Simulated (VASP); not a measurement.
Computed with PBEsol GGA, VASP's PBE PAW potentials (set 64) (plane waves; VASP).

VASP input:

POSCAR:
```
HgO
1.0
  6.6669504274   0.0000000000   0.0000000000
  0.0000000000   5.5404141659   0.0000000000
  0.0000000000   0.0000000000   3.5741013145
Hg O
4 4
Cartesian
  4.1009378933   4.1553106244   2.6665861935
  2.5660125341   1.3851035415   0.9075151210
  5.8994877478   1.3851035415   0.8795355362
  0.7674626796   4.1553106244   2.6945657783
  5.7547919312   4.1553106244   0.2955220389
  0.9121584962   1.3851035415   3.2785792756
  4.2456337099   1.3851035415   2.0825726961
  2.4213167175   4.1553106244   1.4915286184
```

INCAR:
```
LWAVE = .FALSE.
ISIF = 3   # ions, shape and volume
LREAL = .FALSE.   # projection in real space or not
ALGO = Normal   # blocked Davidson
EDIFFG = -0.02
IBRION = 2
NSW = 60
SIGMA = 0.05
LCHARG = .FALSE.
ISMEAR = 0
NELM = 100
PREC = Accurate
EDIFF = 1E-6   # SCF stop (eV)
ENCUT = 520   # plane-wave cut-off (eV)
SYSTEM = HgO
LASPH = .TRUE.   # aspherical one-centre terms
GGA = PS   # PBEsol
LMAXMIX = 6   # l cut-off of mixed one-centre charges
```

**KPOINTS**
```
Automatic mesh
0
Gamma
3 4 6
0 0 0
```

POTCAR, in this order: Hg O (PBE.64 set). Program: vasp_std.

Problem. What will the output report for the number of irreducible k-points (NKPTS), number of bands (NBANDS), largest plane-wave count, number of space-group operations, FFT grid (NGX, NGY, NGZ)?

Solution. 
```yaml
number of irreducible k-points (NKPTS): 24
number of bands (NBANDS): 43
largest_plane_wave_count: 3588
number_of_space_group_operations: 8
FFT grid (NGX, NGY, NGZ): 50 × 42 × 28
```

The structure comes from a computed database's HgO entry (Pnma); how it stands against other phases isn't given here. This run relaxes it. Symmetry was kept, so distortions that lower it aren't found. The start is the result of an earlier pass.
